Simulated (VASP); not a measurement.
VASP runs on WC (space group P-6m2) share one base input (PBE GGA, plane waves, VASP's PBE PAW potentials (set 64)) and change the settings named in each case.

File KPOINTS:
```
K-points
0
Gamma
 9 9 8
0 0 0
```

### INCAR
```
SYSTEM  =  WC
PREC  =  Accurate; ENCUT  =  400; LREAL  =  .False.
LASPH  =  .True.
EDIFF  =  1E-6; NELM  =  100; ALGO  =  Normal
LMAXMIX  =  6
ISMEAR  =  -1; SIGMA  =  0.1
GGA  =  PE
ISIF  =  2
LWAVE  =  .False.; LCHARG  =  .False.
```

File POSCAR:
```
WC
1
    2.8442590000     0.0000000000     0.0000000000
   -1.4221290000     2.4632000000     0.0000000000
    0.0000000000     0.0000000000     2.7690220000
W C
1 1
Direct
  0.0000000000   0.0000000000   0.0000000000
  0.6666670000   0.3333330000   0.5000000000
```

POTCAR, in this order: W_sv C (PBE.64 set). Program: vasp_std.

```
change                                                                                                              E(σ→0) (eV/atom)  pressure (GPa)  −TS (eV)
------------------------------------------------------------------------------------------------------------------  ----------------  --------------  --------
base run                                                                                                                    -11.1305           37.91   -0.0102
GGA removed, POTCAR W_sv C (LDA.64 set)                                                                                     -12.3192               …         …
GGA_COMPAT = .FALSE., LNONCOLLINEAR = .TRUE., LSORBIT = .TRUE., MAGMOM = 0.0 0.0 0.0 0.0 0.0 0.0, program vasp_ncl          -11.5034           38.47   -0.0104
KPOINTS 3×3×3 Γ-centred mesh                                                                                                -10.9517           44.58   -0.0072
```

Task: Fill in the missing entries.

Result: 
- GGA removed, POTCAR W_sv C (LDA.64 set), pressure (GPa): 22.29
- GGA removed, POTCAR W_sv C (LDA.64 set), −TS (eV): -0.0099

Energies of different potentials or functionals have different zeros.  Unless said otherwise, spin-orbit coupling is left out, though it shifts the bands of the heavy elements here. At 400 eV the pressure can carry a Pulay error.

Left out are runs that ran out of time, are held back, or changed the cell or the kind of run, fixed moments of cells without a moment, rows past the twelfth, gaps on odd meshes, pressures of charged cells and columns that move by less than the noise.

The structure comes from a computed database's WC entry; how it stands against other phases isn't given here. The cell was not relaxed at this level, its lattice was scaled by up to 2.5 %.
